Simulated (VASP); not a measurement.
Method: optB86b-vdW, VASP's PBE PAW potentials (set 64) (plane waves; VASP).

A VASP calculation is set up with these files.

**POSCAR**
```
Li2Se
1
    0.0000000000     2.9893962129     2.9893962129
    2.9893962129     0.0000000000     2.9893962129
    2.9893962129     2.9893962129    -0.0000000000
Li Se
2 1
Direct
  0.2500000000   0.2500000000   0.2500000000
  0.7500000000   0.7500000000   0.7500000000
  0.0000000000   1.0000000000   1.0000000000
```

File KPOINTS:
```
Automatic
0
gamma
7 7 7
0 0 0
```

INCAR:
```
SYSTEM = Li2Se
PREC = Accurate; ENCUT = 520; LREAL = .FALSE.
LASPH = .TRUE.
EDIFF = 1E-7; NELM = 100; ALGO = Normal
LMAXMIX = 4
ISMEAR = -5
GGA = MK; LUSE_VDW = .TRUE.; AGGAC = 0.0
PARAM1 = 0.1234; PARAM2 = 1.0
ISIF = 2
LWAVE = .FALSE.; LCHARG = .TRUE.; LORBIT = 11
NEDOS = 601
LEFG = .TRUE.
```

POTCAR, in this order: Li_sv Se (PBE.64 set). Program: vasp_std.

Output of the run:

**OUTCAR**
```
 ion  position               nearest neighbor table
   1  0.250  0.250  0.250-   3 2.59   3 2.59   3 2.59   3 2.59
   2  0.750  0.750  0.750-   3 2.59   3 2.59   3 2.59   3 2.59
   3  0.000  0.000  0.000-   2 2.59   2 2.59   2 2.59   1 2.59   2 2.59   1 2.59   1 2.59   1 2.59
  LATTYP: Found a face centered cubic cell.
 ALAT       =     5.9787924258
 Subroutine PRICEL returns:
 Original cell was already a primitive cell.
 Subroutine GETGRP returns: Found 48 space group operations
The static configuration has the point symmetry O_h .
The dynamic configuration has the point symmetry O_h .
 Subroutine INISYM returns: Found 48 space group operations
 Subroutine IBZKPT returns following result:
 Found     20 irreducible k-points:

 Following reciprocal coordinates:
            Coordinates               Weight
  0.000000  0.000000  0.000000      1.000000
  0.142857  0.000000  0.000000      8.000000
  0.285714  0.000000  0.000000      8.000000
  0.428571  0.000000  0.000000      8.000000
  0.142857  0.142857  0.000000      6.000000
  0.285714  0.142857  0.000000     24.000000
  0.428571  0.142857  0.000000     24.000000
 -0.428571  0.142857  0.000000     24.000000
...
```

### OSZICAR
```
       N       E                     dE             d eps       ncg     rms          rms(c)
DAV:   1     0.448371472293E+02    0.44837E+02   -0.59067E+03   400   0.117E+03
DAV:   2    -0.250190213891E+01   -0.47339E+02   -0.45742E+02   522   0.198E+02
DAV:   3    -0.779308008133E+01   -0.52912E+01   -0.52776E+01   668   0.551E+01
DAV:   4    -0.808440831141E+01   -0.29133E+00   -0.29107E+00   604   0.123E+01
DAV:   5    -0.808823596501E+01   -0.38277E-02   -0.38274E-02   608   0.153E+00    0.273E+00
DAV:   6    -0.788821825853E+01    0.20002E+00   -0.37003E-01   420   0.271E+00    0.167E+00
DAV:   7    -0.787492276182E+01    0.13295E-01   -0.17458E-01   542   0.204E+00    0.734E-01
DAV:   8    -0.788269280705E+01   -0.77700E-02   -0.22653E-02   482   0.111E+00    0.211E-01
DAV:   9    -0.788264934681E+01    0.43460E-04   -0.15831E-03   568   0.235E-01    0.108E-01
DAV:  10    -0.788296655437E+01   -0.31721E-03   -0.56208E-04   426   0.168E-01    0.439E-02
DAV:  11    -0.788297088421E+01   -0.43298E-05   -0.21206E-05   554   0.415E-02    0.192E-02
DAV:  12    -0.788297687066E+01   -0.59864E-05   -0.17037E-05   442   0.279E-02    0.874E-03
DAV:  13    -0.788297596793E+01    0.90273E-06   -0.17922E-06   522   0.111E-02    0.230E-03
DAV:  14    -0.788297573517E+01    0.23276E-06   -0.93298E-08   434   0.312E-03    0.321E-04
DAV:  15    -0.788297576651E+01   -0.31338E-07   -0.22987E-08   230   0.138E-03
   1 F= -.78829758E+01 E0= -.78829758E+01  d E =0.000000E+00
```

File OUTCAR:
```
------------------------ aborting loop because EDIFF is reached ----------------------------------------
  FORCE on cell =-STRESS in cart. coord.  units (eV):
  Direction    XX          YY          ZZ          XY          YZ          ZX
  --------------------------------------------------------------------------------------
  Total        0.0333749      0.0333749      0.0333749      0.0000000     -0.0000000     -0.0000000
  in kB        1.0008070      1.0008070      1.0008070      0.0000000     -0.0000000     -0.0000000
  external PRESSURE =       1.0008070 kB  Pullay stress =       0.0000000 kB
  volume of cell :       53.43
      direct lattice vectors                 reciprocal lattice vectors
     0.000000000  2.989396213  2.989396213    -0.167257856  0.167257856  0.167257856
     2.989396213  0.000000000  2.989396213     0.167257856 -0.167257856  0.167257856
     2.989396213  2.989396213  0.000000000     0.167257856  0.167257856 -0.167257856
 POSITION                                       TOTAL-FORCE (eV/Angst)
 -----------------------------------------------------------------------------------
      1.49470      1.49470      1.49470        -0.000000      0.000000      0.000000
      4.48409      4.48409      4.48409         0.000000     -0.000000     -0.000000
      0.00000      0.00000      0.00000         0.000000      0.000000     -0.000000
 -----------------------------------------------------------------------------------
    total drift:                                0.000000     -0.000000      0.000000
  FREE ENERGIE OF THE ION-ELECTRON SYSTEM (eV)
  ---------------------------------------------------
  free  energy   TOTEN  =        -7.8829757665 eV

  energy  without entropy=       -7.8829757665  energy(sigma->0) =       -7.88297577

 total charge

# of ion       s       p       d       tot
------------------------------------------
    1        2.019   0.061   0.000   2.080
    2        2.019   0.061   0.000   2.080
    3        1.422   2.507   0.004   3.933
--------------------------------------------------
tot          5.461   2.629   0.004   8.094

 Electric field gradients after diagonalization (V/A^2)
 (convention: |V_zz| > |V_xx| > |V_yy|)
----------------------------------------------------------------------
 ion       V_xx      V_yy      V_zz     asymmetry (V_yy - V_xx)/ V_zz
----------------------------------------------------------------------
   1      -0.005    -0.005     0.010       0.000
   2      -0.005    -0.005     0.010       0.000
   3       0.000     0.000    -0.000       0.000
```
(Selected blocks of OUTCAR.)

The compound is Li2Se in the antifluorite structure. It was relaxed first.
